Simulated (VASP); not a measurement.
Method: vdW-DF-cx, VASP's PBE PAW potentials (set 64) (plane waves; VASP).

Input for VASP

File KPOINTS:
```
Automatic mesh
0
Gamma
11 11 11
0 0 0
```

File POSCAR:
```
Ge
1
    0.0000000000     2.8404048443     2.8404048443
    2.8404048443     0.0000000000     2.8404048443
    2.8404048443     2.8404048443     0.0000000000
Ge
2
Direct
  0.0000000000   0.0000000000   0.0000000000
  0.2500000000   0.2500000000   0.2500000000
```

### INCAR
```
# general
SYSTEM   = Ge
PREC     = Accurate
ENCUT    = 520   # plane-wave cut-off (eV)
LREAL    = .FALSE.   # projection in real space or not
LASPH    = .TRUE.

# electronic loop
EDIFF    = 1E-7
NELM     = 100
ALGO     = Normal
LMAXMIX  = 4   # l cut-off of mixed one-centre charges

# smearing
ISMEAR   = 1   # Methfessel-Paxton
SIGMA    = 0.1   # width (eV)

# functional
GGA      = CX
LUSE_VDW = .TRUE.
AGGAC    = 0.0

# ions
ISIF     = 2   # forces and stress, cell fixed

# output
LWAVE    = .FALSE.
LCHARG   = .FALSE.
```

POTCAR, in this order: Ge_d (PBE.64 set). Program: vasp_std.

The run wrote:

OUTCAR:
```
 ion  position               nearest neighbor table
   1  0.000  0.000  0.000-   2 2.46   2 2.46   2 2.46   2 2.46
   2  0.250  0.250  0.250-   1 2.46   1 2.46   1 2.46   1 2.46
  LATTYP: Found a face centered cubic cell.
 ALAT       =     5.6808096886
 Subroutine PRICEL returns:
 Original cell was already a primitive cell.
 Subroutine GETGRP returns: Found 48 space group operations
The static configuration has the point symmetry T_d .
 The point group associated with its full space group is O_h .
The dynamic configuration has the point symmetry T_d .
 Subroutine INISYM returns: Found 48 space group operations
 Subroutine IBZKPT returns following result:
 Found     56 irreducible k-points:

 Following reciprocal coordinates:
            Coordinates               Weight
  0.000000  0.000000  0.000000      1.000000
  0.090909  0.000000  0.000000      8.000000
  0.181818  0.000000  0.000000      8.000000
  0.272727  0.000000  0.000000      8.000000
  0.363636  0.000000  0.000000      8.000000
  0.454545  0.000000  0.000000      8.000000
  0.090909  0.090909  0.000000      6.000000
  0.181818  0.090909  0.000000     24.000000
  0.272727  0.090909  0.000000     24.000000
  0.363636  0.090909  0.000000     24.000000
  0.454545  0.090909  0.000000     24.000000
 -0.454545  0.090909  0.000000     24.000000
 -0.363636  0.090909  0.000000     24.000000
 -0.272727  0.090909  0.000000     24.000000
 -0.181818  0.090909  0.000000     24.000000
 -0.090909  0.090909  0.000000     12.000000
  0.181818  0.181818  0.000000      6.000000
  0.272727  0.181818  0.000000     24.000000
  0.363636  0.181818  0.000000     24.000000
  0.454545  0.181818  0.000000     24.000000
 -0.454545  0.181818  0.000000     24.000000
 -0.363636  0.181818  0.000000     24.000000
 -0.272727  0.181818  0.000000     24.000000
 -0.181818  0.181818  0.000000     12.000000
  0.272727  0.272727  0.000000      6.000000
  0.363636  0.272727  0.000000     24.000000
  0.454545  0.272727  0.000000     24.000000
 -0.454545  0.272727  0.000000     24.000000
 -0.363636  0.272727  0.000000     24.000000
 -0.272727  0.272727  0.000000     12.000000
  0.363636  0.363636  0.000000      6.000000
  0.454545  0.363636  0.000000     24.000000
 -0.454545  0.363636  0.000000     24.000000
 -0.363636  0.363636  0.000000     12.000000
  0.454545  0.454545  0.000000      6.000000
 -0.454545  0.454545  0.000000     12.000000
  0.272727  0.181818  0.090909     24.000000
  0.363636  0.181818  0.090909     48.000000
  0.454545  0.181818  0.090909     48.000000
 -0.454545  0.181818  0.090909     48.000000
   k-points           NKPTS =     56   k-points in BZ     NKDIM =     56   number of bands    NBANDS=     18
   number of dos      NEDOS =    301   number of ions     NIONS =      2
   total plane-waves  NPLWV =  27000
   dimension x,y,z NGX =    30 NGY =   30 NGZ =   30
   dimension x,y,z NGXF=    60 NGYF=   60 NGZF=   60
   ions per type =               2
   PREC   = accura    normal or accurate (medium, high low for compatibility)
   ISTART =      0    job   : 0-new  1-cont  2-samecut
   ICHARG =      2    charge: 1-file 2-atom 10-const
   ISPIN  =      1    spin polarized calculation?
   LNONCOLLINEAR =      F non collinear calculations
   LSORBIT =      F    spin-orbit coupling
   INIWAV =      1    electr: 0-lowe 1-rand  2-diag
   ENCUT  =  520.0 eV  38.22 Ry    6.18 a.u.   7.47  7.47  7.47*2*pi/ulx,y,z
   NELM   =    100;   NELMIN=  2; NELMDL= -5     # of ELM steps
   EDIFF  = 0.1E-06   stopping-criterion for ELM
   LREAL  =      F    real-space projection
   NLSPLINE    = F    spline interpolate recip. space projectors
...
```

OSZICAR:
```
       N       E                     dE             d eps       ncg     rms          rms(c)
DAV:   1     0.165936504453E+03    0.16594E+03   -0.15372E+04  2068   0.422E+03
DAV:   2     0.176235337427E+02   -0.14831E+03   -0.14552E+03  2032   0.531E+02
DAV:   3    -0.213404844131E+01   -0.19758E+02   -0.19619E+02  2206   0.146E+02
DAV:   4    -0.274198358662E+01   -0.60794E+00   -0.60706E+00  2342   0.295E+01
DAV:   5    -0.275208895493E+01   -0.10105E-01   -0.10104E-01  2282   0.393E+00    0.314E+00
DAV:   6    -0.266745801885E+01    0.84631E-01   -0.35004E-02  2162   0.206E+00    0.184E+00
DAV:   7    -0.262573041829E+01    0.41728E-01   -0.74938E-02  2130   0.254E+00    0.163E-01
DAV:   8    -0.262717707568E+01   -0.14467E-02   -0.57914E-03  2252   0.108E+00    0.446E-02
DAV:   9    -0.262736351406E+01   -0.18644E-03   -0.33144E-04  2216   0.245E-01    0.169E-02
DAV:  10    -0.262736779385E+01   -0.42798E-05   -0.19224E-05  2940   0.490E-02    0.657E-03
DAV:  11    -0.262737030162E+01   -0.25078E-05   -0.56542E-06  2126   0.244E-02    0.226E-03
DAV:  12    -0.262737028585E+01    0.15772E-07   -0.18030E-07  1700   0.654E-03
   1 F= -.26273703E+01 E0= -.26273933E+01  d E =0.689713E-04
```

**OUTCAR**
```
------------------------ aborting loop because EDIFF is reached ----------------------------------------
  FORCE on cell =-STRESS in cart. coord.  units (eV):
  Direction    XX          YY          ZZ          XY          YZ          ZX
  --------------------------------------------------------------------------------------
  Total       -0.0040259     -0.0040259     -0.0040259      0.0000000      0.0000000      0.0000000
  in kB       -0.1407368     -0.1407368     -0.1407368      0.0000000      0.0000000      0.0000000
  external PRESSURE =      -0.1407368 kB  Pullay stress =       0.0000000 kB
  volume of cell :       45.83
      direct lattice vectors                 reciprocal lattice vectors
     0.000000000  2.840404844  2.840404844    -0.176031245  0.176031245  0.176031245
     2.840404844  0.000000000  2.840404844     0.176031245 -0.176031245  0.176031245
     2.840404844  2.840404844  0.000000000     0.176031245  0.176031245 -0.176031245
 POSITION                                       TOTAL-FORCE (eV/Angst)
 -----------------------------------------------------------------------------------
      0.00000      0.00000      0.00000         0.000000      0.000000      0.000000
      1.42020      1.42020      1.42020        -0.000000     -0.000000     -0.000000
 -----------------------------------------------------------------------------------
    total drift:                                0.000000      0.000000      0.000000
  FREE ENERGIE OF THE ION-ELECTRON SYSTEM (eV)
  ---------------------------------------------------
  free  energy   TOTEN  =        -2.6273702859 eV

  energy  without entropy=       -2.6274392572  energy(sigma->0) =       -2.62739328
```
(Selected blocks of OUTCAR.)

File OUTCAR:
```
 val. band max:        4.7491316067   @ k =   0.0000   0.0000   0.0000

 cond. band min:       4.8745316413   @ k =   0.4545   0.0000   0.0000


 Fermi energy:         4.7728295102

 k-point     1 :       0.0000    0.0000    0.0000
  band No.  band energies     occupation
      1     -20.0649      2.00000
      2     -20.0649      2.00000
      3     -20.0649      2.00000
      4     -20.0292      2.00000
      5     -20.0292      2.00000
      6     -19.8253      2.00000
      7     -19.8253      2.00000
      8     -19.8253      2.00000
      9     -19.8128      2.00000
     10     -19.8128      2.00000
     11      -7.9454      2.00000
     12       4.6182      2.05111
     13       4.7491      1.38894
     14       4.7491      1.38894
     15       4.7491      1.38888
     16       7.2723      0.00000
     17       7.2723      0.00000
     18       7.2723      0.00000

 k-point     2 :       0.0909    0.0000    0.0000
  band No.  band energies     occupation
      1     -20.0696      2.00000
      2     -20.0696      2.00000
      3     -20.0636      2.00000
      4     -20.0227      2.00000
      5     -20.0227      2.00000
      6     -19.8329      2.00000
      7     -19.8329      2.00000
      8     -19.8269      2.00000
      9     -19.8062      2.00000
     10     -19.8062      2.00000
     11      -7.8456      2.00000
     12       3.0169      2.00000
     13       4.5562      2.00901
     14       4.5562      2.00901
     15       5.6514     -0.00000
     16       7.5298      0.00000
     17       7.5298      0.00000
     18       7.7336      0.00000

 k-point     3 :       0.1818    0.0000    0.0000
  band No.  band energies     occupation
      1     -20.0776      2.00000
      2     -20.0776      2.00000
      3     -20.0600      2.00000
      4     -20.0104      2.00000
      5     -20.0104      2.00000
      6     -19.8437      2.00000
      7     -19.8437      2.00000
      8     -19.8310      2.00000
      9     -19.7978      2.00000
...
```

The compound is Ge in the diamond structure. It was relaxed first. The band edges that VASP prints here don't bound a gap: the 28 electrons would fill 14 bands, but bands 13 to 15 are degenerate at Γ (4.7491 eV), with band 12 below them. So this run, without spin–orbit coupling, gives Ge no gap, while real Ge is a semiconductor.
